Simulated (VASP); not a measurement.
# NbB2 (Fm-3m) in VASP: further runs

The runs below take NbB2 through single point, with PBEsol.

All numbers are computed with VASP 6.6.1; they aren't measurements. Logs are shortened: lines on timing, memory, paths and dates and some standing lists are left out, and cuts for length are marked.

**1. The cell of the first run**

It takes space group Fm-3m (No. 225, cubic). The conventional cell has a = 5.192 Å, b = 5.192 Å, c = 5.192 Å, α = 90.00°, β = 90.00°, γ = 90.00°. Nb (site symmetry m-3m) has 8 B at 2.25 Å within 3.0 Å. Within 3.0 Å of B (site symmetry -43m) lie 4 Nb at 2.25 Å and 6 B at 2.60 Å.

**2. Single point, PBEsol**

Input file INCAR:

```
SYSTEM = NbB2
PREC = Accurate ; ENCUT = 500
EDIFF = 1E-6 ; ISMEAR = 1
SIGMA = 0.1 ; LREAL = .FALSE.
LASPH = .TRUE. ; NELM = 120
ALGO = Normal ; ISIF = 2
LWAVE = .FALSE. ; LCHARG = .FALSE.
GGA = PS ; NBANDS = 16
GGA_COMPAT = .FALSE.
```

Input file KPOINTS:

```
Automatic mesh
0
G
  6 6 6
  0 0 0
```

Input file POSCAR:

```
NbB2
1.0
    0.0000000000      2.5961157215      2.5961157215
    2.5961157215      0.0000000000      2.5961157215
    2.5961157215      2.5961157215      0.0000000000
Nb B
1 2
Direct
    0.0000000000      0.0000000000      0.0000000000
    0.2500000000      0.2500000000      0.2500000000
    0.7500000000      0.7500000000      0.7500000000
```

Potentials or basis: VASP PAW PBE potentials, release 64 (Nb_sv, B).

Started as:

```bash
$ cat potpaw_PBE.64/Nb_sv/POTCAR potpaw_PBE.64/B/POTCAR > POTCAR
$ mpirun -np 1 vasp_std > vasp.out
```

OUTCAR:

```text
SYSTEM = NbB2
   PREC = Accurate
   ENCUT = 500
   EDIFF = 1E-6
   ISMEAR = 1
   LREAL = .FALSE.
   LASPH = .TRUE.
   NELM = 120
   ISIF = 2
   GGA = PS

 ion  position               nearest neighbor table
   1  0.000  0.000  0.000-   3 2.25   3 2.25   3 2.25   2 2.25   3 2.25   2 2.25   2 2.25   2 2.25

   2  0.250  0.250  0.250-   1 2.25   1 2.25   1 2.25   1 2.25
   3  0.750  0.750  0.750-   1 2.25   1 2.25   1 2.25   1 2.25

  LATTYP: Found a face centered cubic cell.
 ALAT       =     5.1922314430

  Lattice vectors:

 A1 = (   0.0000000000,   2.5961157215,   2.5961157215)
 A2 = (   2.5961157215,   0.0000000000,   2.5961157215)
 A3 = (   2.5961157215,   2.5961157215,   0.0000000000)

Analysis of symmetry for initial positions (statically):
=====================================================================
 Subroutine PRICEL returns:
 Original cell was already a primitive cell.

 Routine SETGRP: Setting up the symmetry group for a
 face centered cubic supercell.

 Subroutine GETGRP returns: Found 48 space group operations
 (whereof 48 operations were pure point group operations)
 out of a pool of 48 trial point group operations.

The static configuration has the point symmetry O_h .

Analysis of symmetry for dynamics (positions and initial velocities):
=====================================================================
 Subroutine PRICEL returns:
 Original cell was already a primitive cell.

 Routine SETGRP: Setting up the symmetry group for a
 face centered cubic supercell.

 Subroutine GETGRP returns: Found 48 space group operations
 (whereof 48 operations were pure point group operations)
 out of a pool of 48 trial point group operations.

The dynamic configuration has the point symmetry O_h .

 Subroutine INISYM returns: Found 48 space group operations
 (whereof 48 operations are pure point group operations),
 and found     1 'primitive' translations

----------------------------------------------------------------------------------------

                                     Primitive cell

  volume of cell :      34.9947

  direct lattice vectors                    reciprocal lattice vectors
     0.000000000  2.596115721  2.596115721    -0.192595421  0.192595421  0.192595421
     2.596115721  0.000000000  2.596115721     0.192595421 -0.192595421  0.192595421
     2.596115721  2.596115721  0.000000000     0.192595421  0.192595421 -0.192595421

  length of vectors
     3.671462063  3.671462063  3.671462063     0.333585054  0.333585054  0.333585054

  position of ions in fractional coordinates (direct lattice)
     0.000000000  0.000000000  0.000000000
     0.250000000  0.250000000  0.250000000
     0.750000000  0.750000000  0.750000000

  ion indices of the primitive-cell ions
   primitive index   ion index
                 1           1
                 2           2
                 3           3

----------------------------------------------------------------------------------------

 KPOINTS: Automatic mesh

Automatic generation of k-mesh.
 Grid dimensions read from file:
 generate k-points for:    6    6    6

 Generating k-lattice:

  Cartesian coordinates                     Fractional coordinates (reciprocal lattice)
    -0.032099237  0.032099237  0.032099237     0.166666667  0.000000000  0.000000000
     0.032099237 -0.032099237  0.032099237     0.000000000  0.166666667  0.000000000
     0.032099237  0.032099237 -0.032099237     0.000000000  0.000000000  0.166666667

  Length of vectors
     0.055597509  0.055597509  0.055597509

  Shift w.r.t. Gamma in fractional coordinates (k-lattice)
     0.000000000  0.000000000  0.000000000

 Subroutine IBZKPT returns following result:
 ===========================================

 Found     16 irreducible k-points:

 Following reciprocal coordinates:
            Coordinates               Weight
  0.000000  0.000000  0.000000      1.000000
  0.166667  0.000000  0.000000      8.000000
  0.333333  0.000000  0.000000      8.000000
  0.500000  0.000000  0.000000      4.000000
  0.166667  0.166667  0.000000      6.000000
  0.333333  0.166667  0.000000     24.000000
[... 8 lines left out ...]
 -0.333333  0.333333  0.166667     24.000000
 -0.333333  0.500000  0.166667     12.000000
   k-points           NKPTS =     16   k-points in BZ     NKDIM =     16   number of bands    NBANDS=     16
   number of dos      NEDOS =    301   number of ions     NIONS =      3
   total plane-waves  NPLWV =  21952
   dimension x,y,z NGX =    28 NGY =   28 NGZ =   28
   dimension x,y,z NGXF=    56 NGYF=   56 NGZF=   56
   ions per type =               1   2
   NGX,Y,Z   is equivalent  to a cutoff of  12.68, 12.68, 12.68 a.u.
   NGXF,Y,Z  is equivalent  to a cutoff of  25.36, 25.36, 25.36 a.u.
 SYSTEM =  NbB2
   PREC   = accura    normal or accurate (medium, high low for compatibility)
   ISTART =      0    job   : 0-new  1-cont  2-samecut
   ICHARG =      2    charge: 1-file 2-atom 10-const
   ISPIN  =      1    spin polarized calculation?
   LNONCOLLINEAR =      F non collinear calculations
   LSORBIT =      F    spin-orbit coupling
   LASPH  =      T    aspherical Exc in radial PAW
   ENCUT  =  500.0 eV  36.75 Ry    6.06 a.u.   6.69  6.69  6.69*2*pi/ulx,y,z
   NELM   =    120;   NELMIN=  2; NELMDL= -5     # of ELM steps
   EDIFF  = 0.1E-05   stopping-criterion for ELM
   LREAL  =      F    real-space projection
   EDIFFG = 0.1E-04   stopping-criterion for IOM
   NSW    =      0    number of steps for IOM
   IBRION =     -1    ionic relax: 0-MD 1-quasi-New 2-CG
   NFREE  =      0    steps in history (QN), initial steepest desc. (CG)
   ISIF   =      2    stress and relaxation
   ISYM   =      2    0-nonsym 1-usesym 2-fastsym
   POTIM  = 0.5000    time-step for ionic-motion
   TEBEG  =    0.0;   TEEND  =   0.0 temperature during run
   PSTRESS=    0.0 pullay stress
   NELECT =      19.0000    total number of electrons
   NUPDOWN=      -1.0000    fix difference up-down
   EMIN   =  10.00;   EMAX   =-10.00  energy-range for DOS
   EFERMI =   0.00;   METHOD = LEGACY
   ISMEAR =     1;   SIGMA  =   0.10  broadening in eV -4-tet -1-fermi 0-gaus
   EFERMI_NEDOS =   21; number of points for ismear=-14 and -15
   IALGO  =     38    algorithm
   IMIX   =      4    mixing-type and parameters
     AMIX     =   0.40;   BMIX     =  1.00
[... 52 lines left out ...]
      4     -22.5267      2.00000
      5      -2.0691      2.00000
      6       2.9838      2.00000
[... 8 lines left out ...]
     15      15.0002      0.00000
     16      17.0631      0.00000

 k-point     3 :       0.3333    0.0000    0.0000
  band No.  band energies     occupation
      1     -46.3709      2.00000
      2     -22.6978      2.00000
      3     -22.5459      2.00000
      4     -22.5459      2.00000
      5      -0.8966      2.00000
      6       2.1325      2.00000
[... 8 lines left out ...]
     15      14.6556      0.00000
     16      17.3433      0.00000

 k-point     4 :       0.5000    0.0000    0.0000
  band No.  band energies     occupation
      1     -46.3666      2.00000
      2     -22.7566      2.00000
      3     -22.5555      2.00000
      4     -22.5555      2.00000
      5      -0.1531      2.00000
      6       1.8458      2.00000
[... 8 lines left out ...]
     15      16.6876      0.00000
     16      17.9142      0.00000

 k-point     5 :       0.1667    0.1667    0.0000
  band No.  band energies     occupation
      1     -46.3781      2.00000
      2     -22.5760      2.00000
      3     -22.5410      2.00000
      4     -22.5410      2.00000
      5      -1.8970      2.00000
      6       2.8678      2.00000
[... 8 lines left out ...]
     15      15.5927      0.00000
     16      15.5927      0.00000

 k-point     6 :       0.3333    0.1667    0.0000
  band No.  band energies     occupation
      1     -46.3709      2.00000
      2     -22.6644      2.00000
      3     -22.5628      2.00000
      4     -22.5625      2.00000
      5      -0.8904      2.00000
      6       2.2019      2.00000
[... 8 lines left out ...]
     15      14.8313      0.00000
     16      16.0884      0.00000

 k-point     7 :       0.5000    0.1667    0.0000
  band No.  band energies     occupation
      1     -46.3652      2.00000
      2     -22.7336      2.00000
      3     -22.5906      2.00000
      4     -22.5698      2.00000
      5       0.2113      2.00000
      6       1.8387      2.00000
[... 8 lines left out ...]
     15      16.5334      0.00000
     16      17.2322      0.00000

 k-point     8 :      -0.3333    0.1667    0.0000
  band No.  band energies     occupation
      1     -46.3666      2.00000
      2     -22.7146      2.00000
      3     -22.5979      2.00000
      4     -22.5556      2.00000
      5      -0.0941      2.00000
      6       1.9451      2.00000
[... 8 lines left out ...]
     15      15.4451      0.00000
     16      17.0403      0.00000

 k-point     9 :      -0.1667    0.1667    0.0000
  band No.  band energies     occupation
      1     -46.3738      2.00000
      2     -22.6360      2.00000
      3     -22.5673      2.00000
      4     -22.5341      2.00000
      5      -1.3185      2.00000
      6       2.4421      2.00000
[... 8 lines left out ...]
     15      14.5079      0.00000
     16      15.6929      0.00000

 k-point    10 :       0.3333    0.3333    0.0000
  band No.  band energies     occupation
      1     -46.3667      2.00000
      2     -22.6897      2.00000
      3     -22.5886      2.00000
      4     -22.5886      2.00000
      5      -0.1341      2.00000
      6       1.8922      2.00000
[... 8 lines left out ...]
     15      16.2095      0.00000
     16      16.2095      0.00000

 k-point    11 :       0.5000    0.3333    0.0000
  band No.  band energies     occupation
      1     -46.3624      2.00000
      2     -22.7208      2.00000
      3     -22.6257      2.00000
      4     -22.5982      2.00000
      5       1.0764      2.00000
      6       1.6811      2.00000
[... 8 lines left out ...]
     15      16.9349      0.00000
     16      16.9694      0.00000

 k-point    12 :      -0.3333    0.3333    0.0000
  band No.  band energies     occupation
      1     -46.3624      2.00000
      2     -22.6829      2.00000
      3     -22.6812      2.00000
      4     -22.5818      2.00000
      5       1.0613      2.00000
      6       1.9220      2.00000
[... 8 lines left out ...]
     15      15.8272      0.00000
     16      16.8834      0.00000

 k-point    13 :       0.5000    0.5000    0.0000
  band No.  band energies     occupation
      1     -46.3610      2.00000
      2     -22.7445      2.00000
      3     -22.6123      2.00000
      4     -22.6123      2.00000
      5       1.5274      2.00000
      6       2.1540      2.00000
[... 8 lines left out ...]
     15      17.0274      0.00000
     16      17.4687      0.00000

 k-point    14 :       0.5000    0.3333    0.1667
  band No.  band energies     occupation
      1     -46.3652      2.00000
      2     -22.6976      2.00000
      3     -22.6197      2.00000
      4     -22.5766      2.00000
      5       0.2416      2.00000
      6       1.8781      2.00000
[... 8 lines left out ...]
     15      15.4140      0.00000
     16      16.9800      0.00000

 k-point    15 :      -0.3333    0.3333    0.1667
  band No.  band energies     occupation
      1     -46.3624      2.00000
      2     -22.7064      2.00000
      3     -22.6483      2.00000
      4     -22.5911      2.00000
      5       1.0969      2.00000
      6       1.8113      2.00000
[... 8 lines left out ...]
     15      16.4291      0.00000
     16      16.5478      0.00000

 k-point    16 :      -0.3333    0.5000    0.1667
  band No.  band energies     occupation
      1     -46.3610      2.00000
      2     -22.7118      2.00000
      3     -22.6457      2.00000
      4     -22.6135      2.00000
      5       1.6517      2.00000
      6       1.9674      2.00000
[... 8 lines left out ...]
     15      16.5392      0.00000
     16      16.5749      0.00000

------------------------ aborting loop because EDIFF is reached ----------------------------------------

  FORCE on cell =-STRESS in cart. coord.  units (eV):
  Direction    XX          YY          ZZ          XY          YZ          ZX
  --------------------------------------------------------------------------------------
  -------------------------------------------------------------------------------------
  Total        0.5867831      0.5867831      0.5867831      0.0000000      0.0000000     -0.0000000
  in kB       26.8649507     26.8649507     26.8649507      0.0000000      0.0000000     -0.0000000
  external PRESSURE =      26.8649507 kB  Pullay stress =       0.0000000 kB

 VOLUME and BASIS-vectors are now :
 -----------------------------------------------------------------------------
  energy-cutoff  :      500.00
  volume of cell :       34.99
      direct lattice vectors                 reciprocal lattice vectors
     0.000000000  2.596115721  2.596115721    -0.192595421  0.192595421  0.192595421
     2.596115721  0.000000000  2.596115721     0.192595421 -0.192595421  0.192595421
     2.596115721  2.596115721  0.000000000     0.192595421  0.192595421 -0.192595421

 POSITION                                       TOTAL-FORCE (eV/Angst)
 -----------------------------------------------------------------------------------
      0.00000      0.00000      0.00000        -0.000000      0.000000     -0.000000
      1.29806      1.29806      1.29806        -0.000000     -0.000000     -0.000000
      3.89417      3.89417      3.89417         0.000000      0.000000      0.000000
 -----------------------------------------------------------------------------------
    total drift:                               -0.000000     -0.000000      0.000000

  FREE ENERGIE OF THE ION-ELECTRON SYSTEM (eV)
  ---------------------------------------------------
  free  energy   TOTEN  =       -22.4201317512 eV

  energy  without entropy=      -22.4202039301  energy(sigma->0) =      -22.42015581
```

Wall time 21 s (1 thread of Intel Xeon 8259CL, shared host); peak memory 0.15 GiB.

What came out:

```
Free energy            : -22.4201 eV
Pressure               : 2.7 GPa
Band gap on the k mesh : zero (an odd number of electrons rules out a gap without spin polarisation)
```

Caveat: the PAW data sets were made with another functional, which shifts forces and pressure a little.

**3. Single point, PBEsol**

This run uses another cell than the first one, of 11.84 Å³/atom.

Input file INCAR:

```
SYSTEM = NbB2
PREC     = Accurate       ! precision mode
ENCUT    = 500            ! plane-wave cutoff, eV
EDIFF    = 1E-6           ! SCF threshold, eV
ISMEAR   = 1              ! smearing method
SIGMA    = 0.1            ! smearing width, eV
LREAL    = .False.        ! projectors in reciprocal space
LASPH    = .True.         ! aspherical terms in the spheres
NELM     = 120            ! most SCF steps
ALGO     = Normal         ! electronic algorithm
ISIF     = 2              ! what is computed and relaxed
LWAVE    = .False.        ! write WAVECAR
LCHARG   = .False.        ! write CHGCAR
GGA      = PS             ! functional
NBANDS   = 16             ! bands
GGA_COMPAT= .False.
```

Input file KPOINTS:

```
Automatic mesh
0
Gamma
  6 6 6
  0 0 0
```

Input file POSCAR:

```
NbB2
1.0
    0.0000000000      2.6092276395      2.6092276395
    2.6092276395      0.0000000000      2.6092276395
    2.6092276395      2.6092276395      0.0000000000
Nb B
1 2
Direct
    0.0000000000      0.0000000000      0.0000000000
    0.2500000000      0.2500000000      0.2500000000
    0.7500000000      0.7500000000      0.7500000000
```

Potentials or basis: VASP PAW PBE potentials, release 64 (Nb_sv, B).

Started as:

```bash
$ cat potpaw_PBE.64/Nb_sv/POTCAR potpaw_PBE.64/B/POTCAR > POTCAR
$ mpirun -np 1 vasp_std > vasp.out
```

Wall time 22 s (1 thread of Intel Xeon 8259CL, shared host); peak memory 0.16 GiB.

The run converged. Its results:

| Item | Value |
| --- | --- |
| Free energy | -22.4247 eV |
| Pressure | -0.2 GPa |
| Band gap on the k mesh | zero (an odd number of electrons rules out a gap without spin polarisation) |

Levels at points of the mesh, in eV from the Fermi level:
| k point | band 5 | band 6 | band 7 | band 8 | band 9 | band 10 | band 11 | band 12 | band 13 | band 14 |
| --- | --- | --- | --- | --- | --- | --- | --- | --- | --- | --- |
| (0.00, 0.00, 0.00) | -10.80 | -4.60 | -4.60 | -4.60 | -0.36 | 0.45 | 0.45 | 4.15 | 4.15 | 4.15 |
| (0.50, 0.00, 0.00) | -8.41 | -6.46 | -3.66 | -3.66 | 0.17 | 1.19 | 1.19 | 1.31 | 1.31 | 2.02 |
| (0.50, 0.50, 0.00) | -6.73 | -6.16 | -6.08 | -1.63 | -1.63 | -0.18 | -0.18 | 1.77 | 2.03 | 6.21 |

Caveat: the PAW data sets were made with another functional, which shifts forces and pressure a little.

**4. Single point, PBEsol**

This run uses another cell than the first one, of 12.02 Å³/atom.

Input file INCAR:

```
PREC = Accurate ; ENCUT = 500
EDIFF = 1E-6 ; ISMEAR = 1
SIGMA = 0.1 ; LREAL = False
LASPH = True ; NELM = 120
ALGO = Normal ; ISIF = 2
LWAVE = False ; LCHARG = False
GGA = PS ; NBANDS = 16
GGA_COMPAT = False
```

Input file KPOINTS:

```
Automatic mesh
0
Gamma
  6 6 6
```

Input file POSCAR:

```
NbB2
1.0
    0.0000000000      2.6222090852      2.6222090852
    2.6222090852      0.0000000000      2.6222090852
    2.6222090852      2.6222090852      0.0000000000
Nb B
1 2
Direct
    0.0000000000      0.0000000000      0.0000000000
    0.2500000000      0.2500000000      0.2500000000
    0.7500000000      0.7500000000      0.7500000000
```

Started as:

```bash
$ cat potpaw_PBE.64/Nb_sv/POTCAR potpaw_PBE.64/B/POTCAR > POTCAR
$ mpirun -np 1 vasp_std > vasp.out
```

Wall time 22 s (1 thread of Intel Xeon 8259CL, shared host); peak memory 0.15 GiB.

Results (log left out):

```yaml
Free_energy: -22.4205 eV
Pressure: -2.7 GPa
Band_gap_on_the_k_mesh: zero (an odd number of electrons rules out a gap without spin polarisation)
```

Levels at points of the mesh, in eV from the Fermi level:
| k point | band 7 | band 8 | band 9 | band 10 | band 11 | band 12 |
| --- | --- | --- | --- | --- | --- | --- |
| (0.00, 0.00, 0.00) | -4.52 | -4.52 | -0.42 | 0.45 | 0.45 | 4.13 |
| (0.50, 0.00, 0.00) | -3.59 | -3.59 | 0.15 | 1.18 | 1.18 | 1.30 |
| (0.50, 0.50, 0.00) | -5.99 | -1.61 | -1.61 | -0.18 | -0.18 | 1.74 |

Caveat: the PAW data sets were made with another functional, which shifts forces and pressure a little.

**5. Summary**

| cell | gap on the mesh (eV) | pressure (GPa) |
| --- | --- | --- |
| a = 3.671 Å, angles 60.0°, 3 atoms | none | 2.7 |
| a = 3.690 Å, angles 60.0°, 3 atoms | none | -0.2 |
| a = 3.708 Å, angles 60.0°, 3 atoms | none | -2.7 |

Alike in all rows: task single point; level PBEsol; potentials or basis VASP PAW PBE potentials, release 64 (Nb_sv, B); no spin polarisation; k mesh 6 × 6 × 6; cutoff (eV) 500; smearing methfessel-paxton 0.1 eV.

Caveats: the PAW data sets were made with another functional, which shifts forces and pressure a little.

Total energies depend on the potentials used, so only differences within one code and one set of settings carry meaning.
